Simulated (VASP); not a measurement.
ScZn3B2, 6 atoms in the cell. The typed cell holds 6 atoms: a = 5.356 Å, b = 5.393 Å, c = 2.995 Å, α = 90.53°, β = 90.15°, γ = 118.83°. The cell was built by a generator and needn't be a form met in nature.

```yaml
Program: VASP 6.6.1
Task: single point
Functional: r2SCAN
Potentials_or_basis: VASP PAW PBE potentials, release 64 (Sc_sv, Zn, B)
Cutoff: 520 eV
k_mesh: 4 × 4 × 6, shifted
Occupations: fermi-dirac, width 0.0991 eV
Spin: no spin polarisation
Dipole_correction: no
Further_INCAR_settings: ALGO = Normal; EDIFF = 1e-07; NBANDS = 36
```

Potentials or basis: VASP PAW PBE potentials, release 64 (Sc_sv, Zn, B).

Command:

```console
$ cat potpaw_PBE.64/Sc_sv/POTCAR potpaw_PBE.64/Zn/POTCAR potpaw_PBE.64/B/POTCAR > POTCAR
$ cp INCAR.step1 INCAR
$ mpirun -np 1 vasp_std > vasp.out
$ cp INCAR.step2 INCAR
$ mpirun -np 1 vasp_std > vasp.out
```

Hardware: 1 thread of AMD EPYC 9R45 96-Core Processor (Zen 5) (shared host).

Estimate the wall time of this run.

Run time: 6 min on 1 thread of AMD EPYC 9R45 96-Core Processor (Zen 5), with other jobs on the host, peak memory 0.25 GiB. Counts: scf iterations 13, k points 48.
